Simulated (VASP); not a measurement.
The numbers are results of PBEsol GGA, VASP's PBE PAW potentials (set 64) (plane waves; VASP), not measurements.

VASP input:

File KPOINTS:
```
Automatic mesh
0
Gamma
4 6 6
0 0 0
```

### INCAR
```
SYSTEM = GaP
PREC = Accurate; ENCUT = 500; LREAL = F
LASPH = T
EDIFF = 1E-6; NELM = 100; ALGO = Normal
LMAXMIX = 4
ISMEAR = 0; SIGMA = 0.05
GGA = PS
IBRION = 2; NSW = 30; ISIF = 3
EDIFFG = -0.01
LWAVE = F; LCHARG = F
LATTICE_CONSTRAINTS = .FALSE. .FALSE. .TRUE.
```

File POSCAR:
```
GaP
1.0
  5.2559927937   0.0000000000   0.0000000000
  0.0000000000   3.7316008518   0.0000000000
  0.0000000000   0.0000000000   3.9393394559
Ga P
2 2
Direct
  0.0000000000   0.0000000000   1.0000000000
  0.5000000000   0.5000000000   0.5000000000
  0.2500000000   1.0000000000   0.5000000000
  0.7500000000   0.5000000000   1.0000000000
```

POTCAR, in this order: Ga_d P (PBE.64 set). Program: vasp_std.

Output

OUTCAR:
```
 ion  position               nearest neighbor table
   1  0.000  0.000  0.000-   4 2.28   4 2.28   3 2.37   3 2.37
   2  0.500  0.500  0.500-   3 2.28   3 2.28   4 2.37   4 2.37
   3  0.250  0.000  0.500-   2 2.28   2 2.28   1 2.37   1 2.37
   4  0.750  0.500  0.000-   1 2.28   1 2.28   2 2.37   2 2.37
  LATTYP: Found a simple orthorhombic cell.
 ALAT       =     3.7316008518
 B/A-ratio  =     1.0556701031
 C/A-ratio  =     1.4085088418
 Subroutine PRICEL returns following result:
  LATTYP: Found a body centered orthorhombic cell.
 ALAT       =     3.7316008518
 B/A-ratio  =     1.0556701031
 C/A-ratio  =     1.4085088418
 Subroutine GETGRP returns: Found  4 space group operations
The static configuration has the point symmetry C_2v.
The dynamic configuration has the point symmetry C_2v.
 Subroutine INISYM returns: Found  4 space group operations
 Subroutine IBZKPT returns following result:
 Found     48 irreducible k-points:

 Following reciprocal coordinates:
            Coordinates               Weight
  0.000000  0.000000  0.000000      1.000000
  0.250000  0.000000  0.000000      2.000000
...
```

**OSZICAR**
```
       N       E                     dE             d eps       ncg     rms          rms(c)
DAV:   1     0.226504469466E+03    0.22650E+03   -0.17631E+04  2190   0.239E+03
DAV:   2     0.432237111202E+01   -0.22218E+03   -0.21725E+03  2324   0.462E+02
DAV:   3    -0.195258320820E+02   -0.23848E+02   -0.23588E+02  2430   0.125E+02
DAV:   4    -0.203266735120E+02   -0.80084E+00   -0.79913E+00  2764   0.240E+01
DAV:   5    -0.203424810732E+02   -0.15808E-01   -0.15803E-01  2620   0.305E+00    0.623E+00
DAV:   6    -0.198082720124E+02    0.53421E+00   -0.10431E+00  3030   0.177E+01    0.377E+00
DAV:   7    -0.197230588119E+02    0.85213E-01   -0.45174E-01  2550   0.438E+00    0.143E+00
DAV:   8    -0.197192260616E+02    0.38328E-02   -0.78222E-02  2592   0.415E+00    0.314E-01
DAV:   9    -0.197188491610E+02    0.37690E-03   -0.10111E-02  2628   0.207E+00    0.856E-02
DAV:  10    -0.197188451219E+02    0.40391E-05   -0.12209E-03  2748   0.431E-01    0.468E-02
DAV:  11    -0.197189047866E+02   -0.59665E-04   -0.24577E-04  2940   0.143E-01    0.293E-02
DAV:  12    -0.197188980258E+02    0.67608E-05   -0.40062E-05  2506   0.649E-02    0.198E-02
DAV:  13    -0.197188980628E+02   -0.36957E-07   -0.48640E-06  2198   0.139E-02
   1 F= -.19718898E+02 E0= -.19718898E+02  d E =-.197189E+02
       N       E                     dE             d eps       ncg     rms          rms(c)
DAV:   1    -0.197941039516E+02   -0.75206E-01   -0.71558E+00  2626   0.228E+01    0.200E+00
DAV:   2    -0.197604383278E+02    0.33666E-01   -0.51542E-01  2750   0.998E+00    0.922E-01
DAV:   3    -0.197394604339E+02    0.20978E-01   -0.55193E-02  3312   0.242E+00    0.341E-01
DAV:   4    -0.197371688497E+02    0.22916E-02   -0.97853E-03  2640   0.909E-01    0.736E-02
DAV:   5    -0.197370849197E+02    0.83930E-04   -0.10432E-03  2580   0.306E-01    0.463E-02
DAV:   6    -0.197370690203E+02    0.15899E-04   -0.91784E-05  2804   0.745E-02    0.197E-02
DAV:   7    -0.197370675376E+02    0.14827E-05   -0.92329E-06  2616   0.275E-02    0.539E-03
DAV:   8    -0.197370676134E+02   -0.75810E-07   -0.15589E-06  1488   0.113E-02
   2 F= -.19737068E+02 E0= -.19737068E+02  d E =-.181696E-01
       N       E                     dE             d eps       ncg     rms          rms(c)
DAV:   1    -0.197468864256E+02   -0.98189E-02   -0.69996E-01  2624   0.776E+00    0.604E-01
DAV:   2    -0.197438119240E+02    0.30745E-02   -0.51678E-02  2784   0.314E+00    0.282E-01
DAV:   3    -0.197417197641E+02    0.20922E-02   -0.53918E-03  3302   0.840E-01    0.958E-02
DAV:   4    -0.197415511755E+02    0.16859E-03   -0.10352E-03  2516   0.285E-01    0.215E-02
DAV:   5    -0.197415415957E+02    0.95797E-05   -0.98209E-05  2560   0.922E-02    0.128E-02
DAV:   6    -0.197415400198E+02    0.15760E-05   -0.65200E-06  2488   0.209E-02    0.532E-03
DAV:   7    -0.197415397297E+02    0.29002E-06   -0.76577E-07  1344   0.110E-02
   3 F= -.19741540E+02 E0= -.19741540E+02  d E =-.226417E-01
       N       E                     dE             d eps       ncg     rms          rms(c)
DAV:   1    -0.197415485814E+02   -0.85617E-05   -0.13942E-03  2626   0.340E-01    0.273E-02
DAV:   2    -0.197415420807E+02    0.65007E-05   -0.10065E-04  2802   0.140E-01    0.127E-02
DAV:   3    -0.197415379532E+02    0.41275E-05   -0.10703E-05  2982   0.384E-02    0.415E-03
DAV:   4    -0.197415377170E+02    0.23626E-06   -0.20238E-06  1552   0.135E-02
   4 F= -.19741538E+02 E0= -.19741538E+02  d E =-.226397E-01
       N       E                     dE             d eps       ncg     rms          rms(c)
DAV:   1    -0.197495108877E+02   -0.79729E-02   -0.20151E-01  2686   0.557E+00    0.533E-01
DAV:   2    -0.197447896225E+02    0.47213E-02   -0.23691E-02  2802   0.247E+00    0.257E-01
DAV:   3    -0.197430952706E+02    0.16944E-02   -0.37170E-03  3330   0.775E-01    0.763E-02
DAV:   4    -0.197429890805E+02    0.10619E-03   -0.65103E-04  2340   0.262E-01    0.216E-02
DAV:   5    -0.197429829547E+02    0.61258E-05   -0.59580E-05  2818   0.853E-02    0.113E-02
DAV:   6    -0.197429816955E+02    0.12592E-05   -0.93794E-06  2518   0.343E-02    0.245E-03
DAV:   7    -0.197429816909E+02    0.46548E-08   -0.94691E-07  1236   0.123E-02
   5 F= -.19742982E+02 E0= -.19742982E+02  d E =-.144397E-02
       N       E                     dE             d eps       ncg     rms          rms(c)
DAV:   1    -0.197437549864E+02   -0.77329E-03   -0.16672E-02  2672   0.159E+00    0.154E-01
DAV:   2    -0.197433634799E+02    0.39151E-03   -0.19399E-03  2794   0.713E-01    0.741E-02
DAV:   3    -0.197432225849E+02    0.14090E-03   -0.30635E-04  3348   0.223E-01    0.221E-02
DAV:   4    -0.197432131195E+02    0.94654E-05   -0.53248E-05  2336   0.751E-02    0.613E-03
DAV:   5    -0.197432124677E+02    0.65182E-06   -0.48284E-06  2186   0.247E-02
   6 F= -.19743212E+02 E0= -.19743212E+02  d E =-.167475E-02
```

**OUTCAR**
```
------------------------ aborting loop because EDIFF is reached ----------------------------------------
  FORCE on cell =-STRESS in cart. coord.  units (eV):
  Direction    XX          YY          ZZ          XY          YZ          ZX
  --------------------------------------------------------------------------------------
  Total        2.4760199      3.2956407      0.0093091      0.0000000      0.0000000      0.0000000
  in kB       51.5839077     68.6593927      0.1939399      0.0000000      0.0000000      0.0000000
  external PRESSURE =      40.1457468 kB  Pullay stress =       0.0000000 kB
  volume of cell :       76.90
      direct lattice vectors                 reciprocal lattice vectors
     5.255992794  0.000000000  0.000000000     0.190259013  0.000000000  0.000000000
     0.000000000  3.731600852  0.000000000     0.000000000  0.267981502  0.000000000
     0.000000000  0.000000000  3.921033372     0.000000000  0.000000000  0.255034810
  FREE ENERGIE OF THE ION-ELECTRON SYSTEM (eV)
  ---------------------------------------------------
  free  energy   TOTEN  =       -19.7432124677 eV

  energy  without entropy=      -19.7432124677  energy(sigma->0) =      -19.74321247

 reached required accuracy - stopping structural energy minimisation
```
(Selected blocks of OUTCAR.)

CONTCAR:
```
GaP
   1.00000000000000
     5.2559927936999999    0.0000000000000000    0.0000000000000000
     0.0000000000000000    3.7316008518000001    0.0000000000000000
     0.0000000000000000    0.0000000000000000    3.9210333721620203
  Ga              P
     2     2
Direct
     0.0041231384813383    0.0000000000000000    0.0000000000000000
     0.5041231384813384    0.5000000000000000    0.5000000000000000
     0.2458768615186617    0.0000000000000000    0.5000000000000000
     0.7458768615186616    0.5000000000000000    1.0000000000000000
```

The compound is GaP in the zinc blende structure. This periodic bulk cell, without vacuum, stands for a (110) film held at an in-plane strain of -3 % and -3 %. The strains are counted from an unstrained cell that was itself slightly off cubic: the ratio of the in-plane lengths is 1.4085, where equal strains of a cubic crystal would keep it at √2. Symmetry was kept, so distortions that lower it aren't found.
